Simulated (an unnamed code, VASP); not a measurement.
# HfC in two plane-wave programs

One calculation is typed for both programs; each brings its own data sets and cutoff. How far apart do they land? The cell is generated by rule, not measured, and may not be a known phase. The cell is taken from a series of runs on this material, whose earlier steps may have relaxed or scaled it; both programs get it as it stands.

Calculated with the unnamed code; plane waves, with VASP 6.6.1 beside it; single point at PBEsol.

The structure was built from a prototype and need not be the compound's stable phase.

### Step 1. The starting structure

Symmetry: Cmme, No. 67, orthorhombic system. Conventional cell: a = 5.738 Å, b = 11.475 Å, c = 2.869 Å, α = 90.00°, β = 90.00°, γ = 90.00°. Nearest to Hf lie 8 C at 2.31 to 2.68 Å. Nearest to C lie 8 Hf at 2.31 to 2.68 Å. Farther neighbours are not listed.

### Step 2. The unnamed code: single point, PBEsol

The unnamed code runs on its default PAW (the set named soft_2) files.

With cell and atoms fixed, the geometry can't cause a difference; cores, projectors, grids and the points listed under the comparison can.

Input file input.yaml:

```yaml
crystal:
  lattice:
    - [-2.8687710495, 0.0, 0.0]
    - [0.0, 0.0, -5.7375420989]
    - [0.0, -5.7375420989, -2.8687710495]
  atoms:
    - { symbol: Hf, position: [1.0, 0.5, 0.0] }
    - { symbol: Hf, position: [1.0, 0.0, 0.0] }
    - { symbol: Hf, position: [1.0, 0.25, 0.5] }
    - { symbol: Hf, position: [1.0, 0.75, 0.5] }
    - { symbol: C, position: [0.3884539775, 0.625, 0.25] }
    - { symbol: C, position: [0.6115460225, 0.125, 0.25] }
    - { symbol: C, position: [0.6115460225, 0.375, 0.75] }
    - { symbol: C, position: [0.3884539775, 0.875, 0.75] }
kpoints:
  mp_grid: { grid: [12, 8, 8] }
hamiltonian:
  xc: pbesol
scf:
  occupations: { method: methfessel_paxton, width: 0.2 }
output:
  forces: true
  stress: true
  eigenvalues: true
```

Run with:

```sh
> dft run input.yaml --threads 4 --pin off --max-ram 7168MiB --backend cpu --events-out ev --progress --plain --runs-dir out
```

Numbers of over 12 decimals in the logs are rounded to 6 here.

The program printed:

```text
Engine: dft, aarch64-unknown-linux-gnu
Pseudopotentials: kind: paw
Pseudopotential: Hf, paw, valence charge 26, recommended cutoff 420 eV (normal), Hf.paw
Pseudopotential: C, paw, valence charge 4, recommended cutoff 420 eV (normal), C.paw
Functional definition: PBEsol
  exchange = pbesol_x
  correlation = pbesol_c
Crystal: 8 atoms, lattice volume = 94.438 Å³
Basis set: ecut = 420 eV, 1859 PW (Γ), exchange–correlation on 40×80×90 points (8 copies of the dense FFT grid, shifted against one another)
Bands: 72, of which v1, the nominal top of the filled ones, is band 60 counted from 1 (59 counted from 0)
Symmetry: 8 space group operations
Space group: Cmme (ITA 67), of the structure as read, at distance tolerance 4.6e-5 Å
k-points: 147 of 768
Non-local potential: Hf, projectors of the file, l = 0: 3, l = 1: 2, l = 2: 2, l = 3: 3
Non-local potential: C, projectors of the file, l = 0: 2, l = 1: 2, l = 2: 1
PAW form: soft (Blöchl's): semilocal exchange-correlation on the pseudo side does not see the compensation charge
PAW frozen core: Hf, regenerated for the run's functional, and the local potential with it (the file was generated under x = pbe(κ = 0.804, μ = 0.219515), c = pbe(β = 0.066725))
PAW frozen core: C, regenerated for the run's functional, and the local potential with it (the file was generated under x = pbe(κ = 0.804, μ = 0.219515), c = pbe(β = 0.066725))
PAW one-centre angular grid: Hf, 590 points (default); XC on 64 Gauss nodes
PAW one-centre angular grid: C, 110 points (default); XC on 64 Gauss nodes
Initial density: superposition of atomic densities (neutral atoms: chi_scale 0, normalization atom), corrected by the library's trained network
Initial wavefunctions: pseudopotential atomic-orbital guess
Functional: x = pbesol(κ = 0.804, μ = 0.123457), c = pbesol(β = 0.046)
SCF iter   1: F=—  HF=-63376.469261 eV  |F-HF|=—  |Δ(HF+E_count)|=         —  Δρ=1.63e-2  dr2=3.33e-1  ethr=1.77e-3  ⟨swp⟩=4.6  Hψ=30839  notcnv=0
preconditioner: auto → Kerker (q_TF=auto, 2.839 Å⁻¹)  [metal: Δε(μ)=0.001 eV  Ē_g=16.805 eV  σ=0.200 eV  W_gap=0.01  n_scr=32 (ndim 8)  ℏωp=40.4 eV  f_vac=0.000  D(μ)=5.55/eV (n_scr^D=56)]
SCF iter   2: F=—  HF=-63376.411833 eV  |F-HF|=—  |Δ(HF+E_count)|=   5.74e-2  S|Δr|=    0.00e0  Δρ=5.28e-3  dr2=2.39e-2  ethr=2.78e-4  ⟨swp⟩=1.7  Hψ=12524  notcnv=0  defer=1
SCF iter   3: F=—  HF=-63376.408737 eV  |F-HF|=—  |Δ(HF+E_count)|=   3.10e-3  S|Δr|=    0.00e0  Δρ=2.54e-3  dr2=5.53e-3  ethr=1.99e-5  ⟨swp⟩=2.2  Hψ=15034  notcnv=0  defer=1
SCF iter   4: F=—  HF=-63376.408213 eV  |F-HF|=—  |Δ(HF+E_count)|=   5.24e-4  S|Δr|=    0.00e0  Δρ=1.11e-3  dr2=9.59e-4  ethr=4.61e-6  ⟨swp⟩=2.0  Hψ=18649  notcnv=0  defer=1
SCF iter   5: F=—  HF=-63376.407576 eV  |F-HF|=—  |Δ(HF+E_count)|=   6.37e-4  S|Δr|=    0.00e0  Δρ=3.29e-4  dr2=8.05e-5  ethr=8.00e-7  ⟨swp⟩=2.0  Hψ=17073  notcnv=0  defer=1
SCF iter   6: F=—  HF=-63376.407594 eV  |F-HF|=—  |Δ(HF+E_count)|=   1.76e-5  S|Δr|=    0.00e0  Δρ=6.20e-5  dr2=4.27e-6  ethr=6.71e-8  ⟨swp⟩=2.1  Hψ=16893  notcnv=0  defer=1
SCF iter   7: F=—  HF=-63376.407595 eV  |F-HF|=—  |Δ(HF+E_count)|=   5.74e-7  S|Δr|=    0.00e0  Δρ=2.52e-5  dr2=4.77e-7  ethr=3.56e-9  ⟨swp⟩=2.2  Hψ=17604  notcnv=0  defer=1
SCF iter   8: F=—  HF=-63376.407594 eV  |F-HF|=—  |Δ(HF+E_count)|=   5.80e-7  S|Δr|=    0.00e0  Δρ=1.69e-5  dr2=2.85e-7  ethr=8.33e-11  ⟨swp⟩=10.3  Hψ=55757  notcnv=0
SCF iter   9: F=-63376.407594 eV  HF=-63376.407594 eV  |F-HF|=2.76e-8  |Δ(HF+E_count)|=   1.38e-7  S|Δr|=    0.00e0  Δρ=4.60e-6  dr2=1.96e-8  ethr=8.33e-11  ⟨swp⟩=3.4  Hψ=45309  notcnv=0
SCF 1 converged in 9 iterations: F = -63376.407594 eV  dr2 = 1.96e-8
  greatest PAW one-centre occupation: 0.998 electrons in one spin orbital (limit 2), on the Hf atom at site 0 (counted from 0), in its partial waves of l = 3
SCF converged after 9 iterations
Stability not checked: this state was not tested for a lower state beside it, because cold or Methfessel-Paxton smearing, or corrected tetrahedra, fill the levels in a way that the test cannot read (fill_not_monotonic; see scf.lower_state_search)
Free energy (F): -63376.407594 eV
Harris-Foulkes:  -63376.407594 eV  (|F-HF|=2.76e-8)
Internal energy: -63376.409740 eV  (E = F + TS)
E sigma→0 (E₀):  -63376.408130 eV
Entropy (-TS):   0.002146 eV (0.268 meV/atom)
Fermi energy:    21.754221 eV
--- Per-component energies (eV) ---
  E_band       = 617.772974
  E_kinetic    = 2063.323244
  E_local      = -19596.053813  (includes V_loc(G=0)·N_el)
  E_nonlocal   = -4843.625262
  E_hartree    = 9330.385695
  E_xc         = -1389.299274
  E_vxc        = -1311.572517  (∫ρ·V_xc dr)
  E_paw        = -27612.137923  (= ΣΔE_a)
  E_vpaw       = 5644.929951  (= ΣTr[D̂ρ^β])
  E_aug_tail   = 0.000018  (compensation charges beyond the density's cutoff)
  E_ewald      = -21334.091194
  E_core_change = 5.088768  (= ΣΔE_core)
  E_smearing   = 0.002146  (= −TS)
  E_closure    = -0.000000  (closes the sum)
  Σ components = -63376.407594   (vs F -63376.407594, Δ=0.00e0)
--- Forces (eV/Å), atoms counted from 1 ---
  atom   1  Hf     0.00000000     0.00000000     0.00000000
  atom   2  Hf     0.00000000     0.00000000     0.00000000
  atom   3  Hf     0.00000000     0.00000000     0.00000000
  atom   4  Hf     0.00000000     0.00000000     0.00000000
  atom   5  C      0.46179211    -0.33331218    -0.00000000
  atom   6  C     -0.46179211    -0.33331218    -0.00000000
  atom   7  C     -0.46179211     0.33331218     0.00000000
  atom   8  C      0.46179211     0.33331218     0.00000000
  max |Σ_I F_I| component: 1.11e-16 eV/Å
--- Stress (GPa, compression-positive) ---
       -5.373237       0.000000       0.000000
        0.000000      17.946848       0.000000
       -0.000000       0.000000      12.103664
  P = ⅓ Tr σ = 8.2258 GPa (82.258 kbar)
--- Band table (eV; the first three rows and the last of 147) ---
  k-point 0: bands = [... 56 lower, 20.8643, 21.4074, 21.5762, 21.6648, 21.7853, 22.4297, 22.6879, 23.1314, ... 8 higher]
  k-point 1: bands = [... 56 lower, 20.7158, 21.4636, 21.4698, 21.6674, 21.7493, 22.3103, 22.5279, 23.2077, ... 8 higher]
  k-point 2: bands = [... 56 lower, 20.4012, 21.1679, 21.4510, 21.6203, 21.8417, 22.0052, 22.3917, 22.9170, ... 8 higher]
  k-point 146: bands = [... 56 lower, 19.9205, 21.1114, 21.2029, 21.4530, 22.1372, 23.6851, 23.8824, 24.0384, ... 8 higher]
```

The job ended after 16 s (4 threads of Arm Neoverse V2, shared host; peak memory 0.96 GiB).

The column dr2 measures how far the density is from self-consistency, as an energy; F and HF (Harris–Foulkes) agree once it is small.

The run ends at a pressure of 8.23 GPa, with forces up to 0.57 eV/Å.

### Step 3. VASP: single point, PBEsol

The same cell, functional, mesh and smearing now go to VASP, with its own data sets and cutoff.

Lines of VASP's logs that name or quote its potential files are left out.

Input file INCAR:

```
SYSTEM = HfC
PREC = Accurate
ENCUT = 600
EDIFF = 1E-06
NELM = 120
ISMEAR = 1
SIGMA = 0.2
LREAL = .FALSE.
ALGO = Normal
GGA = PS
NBANDS = 36
LASPH = .TRUE.
LORBIT = 11
LWAVE = .FALSE.
LCHARG = .FALSE.
ISIF = 2
GGA_COMPAT = .FALSE.
KPAR = 2
```

Input file POSCAR:

```
HfC
1.0
   -2.8687710495      0.0000000000      0.0000000000
    0.0000000000      0.0000000000     -5.7375420989
    0.0000000000     -5.7375420989     -2.8687710495
Hf C
4 4
Direct
    0.0000000000      0.5000000000      0.0000000000
    0.0000000000      0.0000000000      0.0000000000
    0.0000000000      0.2500000000      0.5000000000
    0.0000000000      0.7500000000      0.5000000000
    0.3884539775      0.6250000000      0.2500000000
    0.6115460225      0.1250000000      0.2500000000
    0.6115460225      0.3750000000      0.7500000000
    0.3884539775      0.8750000000      0.7500000000
```

Input file KPOINTS:

```
Automatic mesh
0
Gamma
12 8 8
0 0 0
```

Potentials, in the order of the species: Hf_pv and C (PBE family, release 64).

Run with:

```sh
> mpirun -np 2 vasp_std
```

The program printed:

```text
[banner, memory and clock lines left out]
running    2 mpi-ranks, on    1 nodes
 distrk:  each k-point on    1 cores,    2 groups
 distr:  one band on    1 cores,    1 groups

 POSCAR found type information on POSCAR HfC
 POSCAR found :  2 types and       8 ions
|                                                                             |
|               ----> ADVICE to this user running VASP <----                  |
|                                                                             |
|     You enforced a specific xc type in the INCAR file but a different       |
|     [... a line on the potential file left out ...]
|     I HOPE YOU KNOW WHAT YOU ARE DOING!                                     |
|                                                                             |

 LDA part: xc-table for (Slater+PW92), standard interpolation
 POSCAR, INCAR and KPOINTS ok, starting setup
 FFT: planning ... GRIDC
 FFT: planning ... GRID_SOFT
 FFT: planning ... GRID
 WAVECAR not read
 entering main loop
       N       E                     dE             d eps       ncg     rms          rms(c)
DAV:   1     0.255242328996E+03    0.25524E+03   -0.33139E+04 10584   0.171E+03
DAV:   2    -0.696662502963E+02   -0.32491E+03   -0.31485E+03 12452   0.390E+02
DAV:   3    -0.898383392602E+02   -0.20172E+02   -0.19713E+02 13184   0.653E+01
DAV:   4    -0.902235716557E+02   -0.38523E+00   -0.38404E+00 12868   0.924E+00
DAV:   5    -0.902293457437E+02   -0.57741E-02   -0.57711E-02 13136   0.105E+00    0.104E+02
DAV:   6    -0.796590278485E+02    0.10570E+02   -0.10966E+02 11848   0.281E+01    0.789E+01
DAV:   7    -0.792207418648E+02    0.43829E+00   -0.21269E+01 11412   0.129E+01    0.374E+01
DAV:   8    -0.784572065468E+02    0.76354E+00   -0.48409E+00 12492   0.677E+00    0.799E+00
DAV:   9    -0.784457704497E+02    0.11436E-01   -0.28257E-01 12636   0.260E+00    0.500E+00
DAV:  10    -0.784409808674E+02    0.47896E-02   -0.26409E-02 13092   0.893E-01    0.320E+00
DAV:  11    -0.784407713819E+02    0.20949E-03   -0.36695E-03 13544   0.319E-01    0.146E-01
DAV:  12    -0.784407333099E+02    0.38072E-04   -0.23642E-04 13044   0.778E-02    0.219E-01
DAV:  13    -0.784407184177E+02    0.14892E-04   -0.49284E-05 12784   0.381E-02    0.121E-01
DAV:  14    -0.784407061430E+02    0.12275E-04   -0.60987E-05 12888   0.334E-02    0.519E-02
DAV:  15    -0.784407062220E+02   -0.79033E-07   -0.40535E-06  9692   0.108E-02
   1 F= -.78440706E+02 E0= -.78441649E+02  d E =0.282835E-02
```

Parts of OUTCAR (step 3):

```text
ion  position               nearest neighbor table
   1  0.000  0.500  0.000-   6 2.31   8 2.31   7 2.31   5 2.31   6 2.68   8 2.68   5 2.68   7 2.68
                             4 2.87   2 2.87   2 2.87   3 2.87
   2  0.000  0.000  0.000-   5 2.31   7 2.31   6 2.31   8 2.31   7 2.68   5 2.68   6 2.68   8 2.68
                             3 2.87   1 2.87   1 2.87   4 2.87
   3  0.000  0.250  0.500-   5 2.31   8 2.31   7 2.31   6 2.31   5 2.68   8 2.68   6 2.68   7 2.68
                             1 2.87   4 2.87   2 2.87   4 2.87
   4  0.000  0.750  0.500-   6 2.31   7 2.31   5 2.31   8 2.31   6 2.68   7 2.68   5 2.68   8 2.68
                             2 2.87   3 2.87   1 2.87   3 2.87
   5  0.388  0.625  0.250-   2 2.31   3 2.31   1 2.31   4 2.31   2 2.68   3 2.68   1 2.68   4 2.68

  LATTYP: Found a base centered orthorhombic cell.
 ALAT       =     5.7375420989
 B/A-ratio  =     2.0000000000
 C/A-ratio  =     0.5000000000

 Subroutine GETGRP returns: Found  8 space group operations
 (whereof  4 operations were pure point group operations)

The static configuration has the point symmetry C_2h.
 The point group associated with its full space group is D_2h.

 Found    147 irreducible k-points:

   k-points           NKPTS =    147   k-points in BZ     NKDIM =    147   number of bands    NBANDS=     36

   dimension x,y,z NGX =    24 NGY =   48 NGZ =   54
   dimension x,y,z NGXF=    48 NGYF=   96 NGZF=  108

   ENCUT  =  600.0 eV  44.10 Ry    6.64 a.u.   5.73 11.46 12.81*2*pi/ulx,y,z

   NELECT =      56.0000    total number of electrons

 k-points in reciprocal lattice and weights: Automatic mesh
   0.00000000  0.00000000  0.00000000       0.001
   0.08333333  0.00000000  0.00000000       0.003
   0.16666667  0.00000000  0.00000000       0.003
   0.25000000  0.00000000  0.00000000       0.003
   0.33333333  0.00000000  0.00000000       0.003
   0.41666667  0.00000000  0.00000000       0.003
   0.50000000  0.00000000  0.00000000       0.001
   0.00000000  0.12500000  0.00000000       0.005
   0.08333333  0.12500000  0.00000000       0.010
[...]
0.41666667  0.00000000  0.50000000       0.003
   0.50000000  0.00000000  0.50000000       0.001

 average (electrostatic) potential at core
       1 -34.7520       2 -34.7520       3 -34.5597       4 -34.5597       5 -47.3237
       6 -47.3237       7 -47.3237       8 -47.3237

 E-fermi :   6.6935

 k-point     1 :       0.0000    0.0000    0.0000
  band No.  band energies     occupation
    ...
     25       5.8149      2.00000
     26       6.3672      2.04322
     27       6.5136      2.02252
     28       6.6148      1.61184
     29       6.7348      0.65839
     30       7.3476     -0.00004
     31       7.6380     -0.00000
     32       8.0403     -0.00000
     33       8.2506     -0.00000
     34      11.2716      0.00000
    ...

 k-point     2 :       0.0833    0.0000    0.0000
  band No.  band energies     occupation
    ...
     23       4.7475      2.00000
     24       5.1688      2.00000
     25       5.9621      2.00000
     26       6.0086      2.00001
     27       6.6513      1.34844
     28       6.8131      0.16161
     29       6.9601     -0.06781
     30       7.2008     -0.00196
     31       7.3667     -0.00002
     32       7.8767     -0.00000
    ...

 k-point     3 :       0.1667    0.0000    0.0000
  band No.  band energies     occupation
    ...
     24       5.2773      2.00000
     25       5.4187      2.00000
     26       6.3276      2.02667
     27       6.5913      1.75209
     28       6.6737      1.16632
     29       7.1119     -0.01174
     30       7.3953     -0.00001
     31       7.5999     -0.00000
     32       7.6582     -0.00000
     33       9.0480     -0.00000
    ...

  Total       -3.9291530      9.9400957      6.5189490      0.0000000      0.0000000      0.0000000
  in kB      -66.6594705    168.6372410    110.5962766      0.0000000      0.0000000      0.0000000
  external PRESSURE =      70.8580157 kB  Pullay stress =       0.0000000 kB

  energy-cutoff  :      600.00
  volume of cell :       94.44
      direct lattice vectors                 reciprocal lattice vectors
    -2.868771049  0.000000000  0.000000000    -0.348581320  0.000000000  0.000000000
     0.000000000  0.000000000 -5.737542099     0.000000000  0.087145330 -0.174290660
     0.000000000 -5.737542099 -2.868771049     0.000000000 -0.174290660  0.000000000

 POSITION                                       TOTAL-FORCE (eV/Angst)
 -----------------------------------------------------------------------------------
      0.00000      0.00000     -2.86877         0.000000      0.000000      0.000000
      0.00000      0.00000      0.00000         0.000000      0.000000     -0.000000
      0.00000     -2.86877     -2.86877         0.000000      0.000000     -0.000000
      0.00000     -2.86877     -5.73754         0.000000      0.000000      0.000000
     -1.11439     -1.43439     -4.30316         0.458795     -0.332554     -0.000000
     -1.75439     -1.43439     -1.43439        -0.458795     -0.332554     -0.000000
     -1.75439     -4.30316     -4.30316        -0.458795      0.332554      0.000000
     -1.11439     -4.30316     -7.17193         0.458795      0.332554      0.000000
 -----------------------------------------------------------------------------------
    total drift:                               -0.000000     -0.000000     -0.000000

  FREE ENERGIE OF THE ION-ELECTRON SYSTEM (eV)
  ---------------------------------------------------
  free  energy   TOTEN  =       -78.4407062220 eV

  energy  without entropy=      -78.4435345728  energy(sigma->0) =      -78.44164901

 total charge
# of ion       s       p       d       tot
------------------------------------------
    1        0.351   6.578   1.806   8.735
    2        0.351   6.578   1.806   8.735
    3        0.360   6.556   1.839   8.754
    4        0.360   6.556   1.839   8.754
    5        0.873   1.448   0.000   2.322
    6        0.873   1.448   0.000   2.322
    7        0.873   1.448   0.000   2.322
    8        0.873   1.448   0.000   2.322
--------------------------------------------------
tot          4.916  32.061   7.289  44.266

[... 3 further parts left out ...]
```

Harder data sets than Hf_pv exist (the GW ones), and pressures, volumes and forces can shift noticeably with them. The PAW data sets were made with PBE, which is usual practice but a small mismatch for other functionals.

### Step 4. Differences

Known differences besides the PAW data sets themselves: the data sets differ in valence electrons: 120 a cell in the unnamed code, 56 in VASP; the data sets hold 120 valence electrons in the unnamed code (default PAW (the set named soft_2) files) and 56 in VASP; the cutoff is 420 eV in the unnamed code and 600 eV in VASP; the unnamed code makes its cores anew for this functional, VASP keeps those of its PBE data sets. Total energies have different zeros and are not compared.

Both answers:

```
      quantity  unnamed  VASP  difference
pressure (GPa)    8.23  7.09       +1.14
```

Forces (eV/Å; atoms numbered as in POSCAR):

```
atom        unnamed x, y, z           VASP x, y, z
 Hf1    0.000, 0.000, 0.000    0.000, 0.000, 0.000
 Hf2    0.000, 0.000, 0.000    0.000, 0.000, 0.000
 Hf3    0.000, 0.000, 0.000    0.000, 0.000, 0.000
 Hf4    0.000, 0.000, 0.000    0.000, 0.000, 0.000
  C5   0.462, -0.333, 0.000   0.459, -0.333, 0.000
  C6  -0.462, -0.333, 0.000  -0.459, -0.333, 0.000
  C7   -0.462, 0.333, 0.000   -0.459, 0.333, 0.000
  C8    0.462, 0.333, 0.000    0.459, 0.333, 0.000
```

The forces differ by 1.3 meV/Å r.m.s., which is 0.5 % of the r.m.s. force of 0.23 eV/Å (both taken over all components).

### Step 5. What moves the difference

The difference is large enough to ask for its cause, so further runs change the set-up of one program at a time, as the table lists.

| run | difference in pressure (GPa) |
| --- | --- |
| as above | 1.1 |
| VASP with the data sets Hf_sv and C | 0.81 |

(Part 1 of 2 ends here.)

[Lines on the potential files, build, host, timing and source positions are cut from VASP's logs without a mark.]

[Logs are printed without paths, hosts, clocks, repeated set-up lines and the standing remarks that a program may print on its own settings, such as how far it seeks lower states.]

[Hosts, paths, dates, database ids (printed as entryN), source tags and the programs' standing remarks are cut or masked in the printed files.]
